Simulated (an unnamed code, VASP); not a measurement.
# Cross-check of ZrB2 (ZrB2 strained to the junction's net) between VASP and the unnamed code

One calculation is typed for both programs; each brings its own data sets. How far apart do they land? The structure shown is the end of the unnamed-code relaxation below.

Main program and level: unnamed code; plane waves, with VASP 6.6.1 beside it; PBE.

## (1) Set-up

It takes space group P6/mmm (No. 191, hexagonal). The conventional cell has a = 3.180 Å, b = 3.180 Å, c = 3.538 Å, α = 90.00°, β = 90.00°, γ = 120.00°. Nearest to Zr lie 12 B at 2.55 Å. Nearest to B lie 3 B at 1.84 Å and 6 Zr at 2.55 Å. Farther neighbours are not listed.

## (2) the unnamed code: relaxation, PBE

The unnamed code runs on its default PAW (the set named soft_2) files.

This run makes the geometry at which the two programs are then compared.

input.yaml

```yaml
crystal:
  lattice:
    - [3.18, 0.0, 0.0]
    - [-1.59, 2.753960784, 0.0]
    - [0.0, 0.0, 3.55]
  atoms:
    - { symbol: Zr, position: [0.0, 0.0, 0.0] }
    - { symbol: B, position: [0.3333333333, 0.6666666667, 0.5] }
    - { symbol: B, position: [0.6666666667, 0.3333333333, 0.5] }
kpoints:
  mp_grid: { grid: [12, 12, 9] }
scf:
  occupations: { method: fermi_dirac, width: 0.1 }
  max_iter: 150
hamiltonian:
  xc: pbe
relax:
  f_tol: 0.01
  max_steps: 40
  cell: { fix: [a, b, angles] }
```

Command:

```bash
dft run input.yaml --threads 4 --pin off --max-ram 10240MiB --backend cpu --events-out ev --progress --plain --runs-dir out
```

Numbers of over 12 decimals in the logs are rounded to 6 here.

Log:

```text
Engine: dft, aarch64-unknown-linux-gnu
Pseudopotentials: kind: paw
Pseudopotential: Zr, paw, valence charge 12, recommended cutoff 420 eV (normal), Zr.paw
Pseudopotential: B, paw, valence charge 3, recommended cutoff 420 eV (normal), B.paw
Functional definition: PBE
  parameter kappa = 0.804
  parameter beta = 0.066725
  exchange = pbe_x(kappa = kappa, mu = beta*pi^2/3)
  correlation = pbe_c(beta = beta)
Crystal: 3 atoms, lattice volume = 31.089 Å³
Basis set: ecut = 420 eV, 575 PW (Γ), exchange–correlation on 48×48×48 points (8 copies of the dense FFT grid, shifted against one another)
Bands: 13, of which v1, the nominal top of the filled ones, is band 9 counted from 1 (8 counted from 0)
Symmetry: 24 space group operations
Space group: P6/mmm (ITA 191), of the structure as read, at distance tolerance 3.1e-5 Å
k-points: 95 of 1296
Non-local potential: Zr, projectors of the file, l = 0: 3, l = 1: 2, l = 2: 2, l = 3: 2
Non-local potential: B, projectors of the file, l = 0: 2, l = 1: 2, l = 2: 1
PAW form: soft (Blöchl's): semilocal exchange-correlation on the pseudo side does not see the compensation charge
PAW one-centre angular grid: Zr, 590 points (default); XC on 64 Gauss nodes
PAW one-centre angular grid: B, 110 points (default); XC on 64 Gauss nodes
Initial density: superposition of atomic densities (neutral atoms: chi_scale 0, normalization atom), corrected by the library's trained network
Initial wavefunctions: pseudopotential atomic-orbital guess
Functional: x = pbe(κ = 0.804, μ = 0.219515), c = pbe(β = 0.066725)
SCF iter   1: F=—  HF=-4498.726745 eV  |F-HF|=—  |Δ(HF+E_count)|=         —  Δρ=1.50e-3  dr2=5.46e-4  ethr=1.77e-3  ⟨swp⟩=4.8  Hψ=5998  notcnv=0
preconditioner: auto → none  [metal: Δε(μ)=0.144 eV  Ē_g=8.770 eV  σ=0.100 eV  W_gap=0.34  n_scr=8 (ndim 8)  ℏωp=21.1 eV  f_vac=0.000  D(μ)=0.23/eV (n_scr^D=0)  sad-step TF]
SCF iter   2: F=—  HF=-4498.726725 eV  |F-HF|=—  |Δ(HF+E_count)|=   1.99e-5  Δρ=8.94e-4  dr2=2.85e-4  ethr=3.03e-6  ⟨swp⟩=2.1  Hψ=2708  notcnv=0
SCF iter   3: F=—  HF=-4498.726720 eV  |F-HF|=—  |Δ(HF+E_count)|=   5.58e-6  Δρ=3.63e-4  dr2=3.68e-5  ethr=1.58e-6  ⟨swp⟩=2.0  Hψ=1718  notcnv=0
SCF iter   4: F=—  HF=-4498.726723 eV  |F-HF|=—  |Δ(HF+E_count)|=   3.34e-6  Δρ=1.15e-4  dr2=2.47e-6  ethr=2.04e-7  ⟨swp⟩=2.9  Hψ=2104  notcnv=0
SCF iter   5: F=—  HF=-4498.726723 eV  |F-HF|=—  |Δ(HF+E_count)|=   4.58e-7  Δρ=6.86e-5  dr2=1.04e-6  ethr=1.37e-8  ⟨swp⟩=2.0  Hψ=2109  notcnv=0
SCF iter   6: F=—  HF=-4498.726722 eV  |F-HF|=—  |Δ(HF+E_count)|=   3.74e-7  Δρ=2.47e-5  dr2=1.31e-7  ethr=5.77e-9  ⟨swp⟩=2.7  Hψ=2090  notcnv=0
SCF iter   7: F=-4498.726722 eV  HF=-4498.726722 eV  |F-HF|=7.87e-9  |Δ(HF+E_count)|=   4.80e-8  Δρ=7.18e-6  dr2=1.03e-8  ethr=5.56e-10  ⟨swp⟩=4.0  Hψ=3566  notcnv=0
SCF 1 converged in 7 iterations: F = -4498.726722 eV  dr2 = 1.03e-8
  greatest PAW one-centre occupation: 0.996 electrons in one spin orbital (limit 2), on the Zr atom at site 0 (counted from 0), in its partial waves of l = 0
relax step   1: F+E_penalty+E_count = -4498.72672221 eV  Δ(F+E_penalty+E_count) = +0.000e0 eV  max|allowed force component| = 2.961e-16 eV/Å  Δτ_max = 0.0000 Å  P = -1.836 GPa  Ω = 31.089 Å³  fix = [a, b, alpha, beta, gamma]  reactions: a -2.007, b -2.007 GPa  (7 SCF iters, dr2 threshold 1.00e-7 eV, accepted)
[...]
relax step   2: F+E_penalty+E_count = -4498.72702720 eV  Δ(F+E_penalty+E_count) = -3.050e-4 eV  max|allowed force component| = 1.665e-16 eV/Å  Δτ_max = 0.0000 Å  P = -0.335 GPa  Ω = 30.880 Å³  energy of the carried Pulay correction = +2.638e-4 eV  fix = [a, b, alpha, beta, gamma]  reactions: a -1.225, b -1.225 GPa  (4 SCF iters, dr2 threshold 3.00e-7 eV, accepted)
[...]
relax step   3: F+E_penalty+E_count = -4498.72735644 eV  Δ(F+E_penalty+E_count) = -3.292e-4 eV  max|allowed force component| = 3.269e-16 eV/Å  Δτ_max = 0.0000 Å  P = -1.081 GPa  Ω = 30.983 Å³  energy of the carried Pulay correction = +1.338e-4 eV  fix = [a, b, alpha, beta, gamma]  reactions: a -1.615, b -1.615 GPa  (6 SCF iters, dr2 threshold 3.00e-7 eV, accepted)
[...]
relax step   4: F+E_penalty+E_count = -4498.72722377 eV  Δ(F+E_penalty+E_count) = +1.327e-4 eV  max|allowed force component| = 2.035e-16 eV/Å  Δτ_max = 0.0000 Å  P = -1.086 GPa  Ω = 30.983 Å³  fix = [a, b, alpha, beta, gamma]  reactions: a -1.618, b -1.618 GPa  stress off target by 2.17e-2 GPa on what of the cell is left free  SCF on the basis re-selected at this cell (its energy is not comparable with the rows above)  (8 SCF iters)
basis re-selected at this cell: Δ(F+E_penalty+E_count) = +1.327e-4 eV, ΔP = -0.005 GPa vs the last step (what re-selecting the basis moved, of the pressure what is left beyond the Pulay correction that the steps carried, after the strain that the cell walked since its last selection, with what the two solves' SCF thresholds leave and, on support functions, any second-order correction that the steps lacked; it is no m [...]
SCF converged after 8 iterations
Free energy (F): -4498.727224 eV
Harris-Foulkes:  -4498.727224 eV  (|F-HF|=9.09e-13)
Internal energy: -4498.719223 eV  (E = F + TS)
E sigma→0 (E₀):  -4498.723224 eV
Entropy (-TS):   -0.008000 eV (-2.667 meV/atom)
Fermi energy:    15.699853 eV
--- Per-component energies (eV) ---
  E_band       = -27.520157
  E_kinetic    = 434.470826
  E_local      = -560.336903  (includes V_loc(G=0)·N_el)
  E_nonlocal   = 100.503622
  E_hartree    = 177.065698
  E_xc         = -228.726403
  E_vxc        = -271.048317  (∫ρ·V_xc dr)
  E_paw        = -3110.853362  (= ΣΔE_a)
  E_vpaw       = -85.240799  (= ΣTr[D̂ρ^β])
  E_aug_tail   = 0.000017  (compensation charges beyond the density's cutoff)
  E_ewald      = -1310.842718
  E_smearing   = -0.008000  (= −TS)
  E_closure    = -0.000000  (closes the sum)
  Σ components = -4498.727224   (vs F -4498.727224, Δ=0.00e0)
--- Forces (eV/Å), atoms counted from 1 ---
  atom   1  Zr     0.00000000    -0.00000000     0.00000000
  atom   2  B      0.00000000    -0.00000000    -0.00000000
  atom   3  B      0.00000000     0.00000000     0.00000000
  max |Σ_I F_I| component: 7.89e-31 eV/Å
--- Stress (GPa, compression-positive) ---
       -1.617560       0.000000       0.000000
        0.000000      -1.617560      -0.000000
        0.000000      -0.000000      -0.021744
  P = ⅓ Tr σ = -1.0856 GPa (-10.856 kbar)
--- Relaxed structure (3 steps of the walk, 3 accepted, 1 SCFs on fresh bases) ---
  F+E_penalty+E_count = -4498.72722377 eV   max|allowed force component| = 2.035e-16 eV/Å   (the final SCF, on the basis selected at the relaxed cell)
  cell:  # Å, volume = 30.9832 Å³
    - [3.180000, 0, 0]
    - [-1.590000, 2.753961, 0]
    - [0, 0, 3.537871]
  atoms:
    - { symbol: Zr, position: [0, 0, 0] }
    - { symbol: B, position: [0.333333, 0.666667, 0.5] }
    - { symbol: B, position: [0.666667, 0.333333, 0.5] }
```

It took 3 s on 4 threads of Arm Neoverse V1, shared host; peak memory 0.35 GiB.

## (3) VASP: single point, PBE

The same cell, functional, mesh and smearing now go to VASP, with its own data sets.

Lines of VASP's logs that name or quote its potential files are left out.

INCAR

```
SYSTEM = ZrB2
PREC = Accurate
ENCUT = 500
EDIFF = 1E-06
NELM = 120
ISMEAR = -1
SIGMA = 0.1
LREAL = .FALSE.
ALGO = Normal
GGA = PE
NBANDS = 15
LASPH = .TRUE.
LORBIT = 11
LWAVE = .FALSE.
LCHARG = .FALSE.
ISIF = 2
GGA_COMPAT = .FALSE.
```

POSCAR

```
ZrB2
1.0
    3.1800000000      0.0000000000      0.0000000000
   -1.5900000000      2.7539607840      0.0000000000
    0.0000000000      0.0000000000      3.5378712691
Zr B
1 2
Direct
    0.0000000000      0.0000000000      0.0000000000
    0.3333333333      0.6666666667      0.5000000000
    0.6666666667      0.3333333333      0.5000000000
```

KPOINTS

```
Automatic mesh
0
Gamma
12 12 9
0 0 0
```

Potentials, in the order of the species: Zr_sv and B (PBE family, release 64).

Command:

```bash
mpirun -np 1 vasp_std
```

Log:

```text
[banner, memory and clock lines left out]
running    1 mpi-ranks, on    1 nodes
 distrk:  each k-point on    1 cores,    1 groups
 distr:  one band on    1 cores,    1 groups

 POSCAR found type information on POSCAR ZrB
 POSCAR found :  2 types and       3 ions
 LDA part: xc-table for (Slater+PW92), standard interpolation
 POSCAR, INCAR and KPOINTS ok, starting setup
 FFT: planning ... GRIDC
 FFT: planning ... GRID_SOFT
 FFT: planning ... GRID
 WAVECAR not read
 entering main loop
       N       E                     dE             d eps       ncg     rms          rms(c)
DAV:   1     0.103669451072E+03    0.10367E+03   -0.95738E+03  2850   0.116E+03
DAV:   2    -0.233505837625E+02   -0.12702E+03   -0.12222E+03  3600   0.300E+02
DAV:   3    -0.275894617432E+02   -0.42389E+01   -0.42204E+01  4667   0.478E+01
DAV:   4    -0.276443503256E+02   -0.54889E-01   -0.54880E-01  3222   0.516E+00
DAV:   5    -0.276453093245E+02   -0.95900E-03   -0.95898E-03  4470   0.495E-01    0.212E+01
DAV:   6    -0.250241883004E+02    0.26211E+01   -0.62987E+00  3532   0.171E+01    0.852E+00
DAV:   7    -0.249854972802E+02    0.38691E-01   -0.71105E-01  4173   0.530E+00    0.307E+00
DAV:   8    -0.249883510242E+02   -0.28537E-02   -0.96434E-02  3464   0.265E+00    0.518E-01
DAV:   9    -0.249843068451E+02    0.40442E-02   -0.20962E-02  3628   0.110E+00    0.195E-01
DAV:  10    -0.249840747709E+02    0.23207E-03   -0.13295E-03  3410   0.342E-01    0.403E-02
DAV:  11    -0.249840843832E+02   -0.96124E-05   -0.60891E-05  4031   0.754E-02    0.109E-02
DAV:  12    -0.249840829143E+02    0.14690E-05   -0.28786E-06  3223   0.120E-02    0.418E-03
DAV:  13    -0.249840829317E+02   -0.17462E-07   -0.28980E-07  1740   0.518E-03
   1 F= -.24984083E+02 E0= -.24980084E+02  d E =-.799820E-02
```

From OUTCAR (step 3):

```text
ion  position               nearest neighbor table
   1  0.000  0.000  0.000-   2 2.55   3 2.55   2 2.55   3 2.55   2 2.55   2 2.55   3 2.55   3 2.55
                             3 2.55   3 2.55   2 2.55   2 2.55
   2  0.333  0.667  0.500-   3 1.84   3 1.84   3 1.84   1 2.55   1 2.55   1 2.55   1 2.55   1 2.55
                             1 2.55
   3  0.667  0.333  0.500-   2 1.84   2 1.84   2 1.84   1 2.55   1 2.55   1 2.55   1 2.55   1 2.55
                             1 2.55

  LATTYP: Found a hexagonal cell.
 ALAT       =     3.1800000000
 C/A-ratio  =     1.1125381349

 Subroutine GETGRP returns: Found 24 space group operations
 (whereof 24 operations were pure point group operations)

The static configuration has the point symmetry D_6h.

 Found     95 irreducible k-points:

   k-points           NKPTS =     95   k-points in BZ     NKDIM =     95   number of bands    NBANDS=     15

   dimension x,y,z NGX =    24 NGY =   24 NGZ =   28
   dimension x,y,z NGXF=    48 NGYF=   48 NGZF=   56

   ENCUT  =  500.0 eV  36.75 Ry    6.06 a.u.   5.80  5.80  6.45*2*pi/ulx,y,z

   NELECT =      18.0000    total number of electrons

 k-points in reciprocal lattice and weights: Automatic mesh
   0.00000000  0.00000000  0.00000000       0.001
   0.08333333  0.00000000  0.00000000       0.005
   0.16666667  0.00000000  0.00000000       0.005
   0.25000000  0.00000000  0.00000000       0.005
   0.33333333  0.00000000  0.00000000       0.005
   0.41666667  0.00000000  0.00000000       0.005
   0.50000000  0.00000000  0.00000000       0.002
   0.08333333  0.08333333  0.00000000       0.005
   0.16666667  0.08333333  0.00000000       0.009
[...]
0.33333333  0.25000000  0.44444444       0.019
   0.33333333  0.33333333  0.44444444       0.003

 average (electrostatic) potential at core
       1 -72.9505       2 -22.1460       3 -22.1460

 E-fermi :  10.4725

 k-point     1 :       0.0000    0.0000    0.0000
  band No.  band energies     occupation
    ...
      5      -2.2495      2.00000
      6       7.8145      2.00000
      7       7.8145      2.00000
      8       7.8801      2.00000
      9       8.1040      2.00000
     10      13.8050      0.00000
     11      13.8050      0.00000
     12      14.5931      0.00000
     13      14.5931      0.00000
     14      15.2247      0.00000
    ...

 k-point     2 :       0.0833    0.0000    0.0000
  band No.  band energies     occupation
    ...
      5      -2.1116      2.00000
      6       7.4070      2.00000
      7       7.8171      2.00000
      8       7.9532      2.00000
      9       8.0113      2.00000
     10      13.7194      0.00000
     11      13.7905      0.00000
     12      14.0249      0.00000
     13      14.0893      0.00000
     14      15.8189      0.00000
    ...

 k-point     3 :       0.1667    0.0000    0.0000
  band No.  band energies     occupation
    ...
      5      -1.7132      2.00000
      6       6.4430      2.00000
      7       7.5963      2.00000
      8       7.7940      2.00000
      9       8.3063      2.00000
     10      12.8539      0.00000
     11      13.4974      0.00000
     12      13.7434      0.00000
     13      14.3588      0.00000
     14      16.5123      0.00000
    ...

  Total       -0.2854053     -0.2854053      0.0360690      0.0000000      0.0000000      0.0000000
  in kB      -14.7586183    -14.7586183      1.8651687      0.0000000      0.0000000      0.0000000
  external PRESSURE =      -9.2173559 kB  Pullay stress =       0.0000000 kB

  energy-cutoff  :      500.00
  volume of cell :       30.98
      direct lattice vectors                 reciprocal lattice vectors
     3.180000000  0.000000000  0.000000000     0.314465409  0.181556688  0.000000000
    -1.590000000  2.753960784  0.000000000     0.000000000  0.363113377  0.000000000
     0.000000000  0.000000000  3.537871269     0.000000000  0.000000000  0.282655847

 POSITION                                       TOTAL-FORCE (eV/Angst)
 -----------------------------------------------------------------------------------
      0.00000      0.00000      0.00000        -0.000000      0.000000      0.000000
     -0.00000      1.83597      1.76894         0.000000      0.000000      0.000000
      1.59000      0.91799      1.76894        -0.000000      0.000000      0.000000
 -----------------------------------------------------------------------------------
    total drift:                               -0.000000      0.000000      0.000000

  FREE ENERGIE OF THE ION-ELECTRON SYSTEM (eV)
  ---------------------------------------------------
  free  energy   TOTEN  =       -24.9840829317 eV

  energy  without entropy=      -24.9760847343  energy(sigma->0) =      -24.98008383

 total charge
# of ion       s       p       d       tot
------------------------------------------
    1        2.166   6.028   1.760   9.955
    2        0.663   1.233   0.000   1.895
    3        0.663   1.233   0.000   1.895
--------------------------------------------------
tot          3.492   8.493   1.760  13.745

[... 3 further parts left out ...]
```

The run ends at a pressure of -0.92 GPa.

## (4) Side by side

Known differences besides the potentials themselves: the cutoff is 420 eV in the unnamed code and 500 eV in VASP; the unnamed code's pressure holds a Pulay correction, VASP's none. Total energies have different zeros and are not compared.

Both answers:

```
      quantity  unnamed  VASP  difference
pressure (GPa)   -1.09  -0.92       -0.16
```

## (5) What came out

```yaml
difference_in_pressure_single_point_pbe: -0.16 GPa
```

In words: The difference in pressure is -0.16 GPa (single point, PBE), within the 1 GPa picked in this series as the mark of a large difference. How closely two codes agree says nothing of how well the functional describes the real material.

[Lines on the potential files, build, host, timing and source positions are cut from VASP's logs without a mark.]

[Logs are printed without paths, hosts, clocks, repeated set-up lines and the standing remarks that a program may print on its own settings, such as how far it seeks lower states.]

[Hosts, paths, dates, database ids (printed as entryN), source tags and the programs' standing remarks are cut or masked in the printed files.]

[VASP runs that did not converge can be left out without a line of their own.]
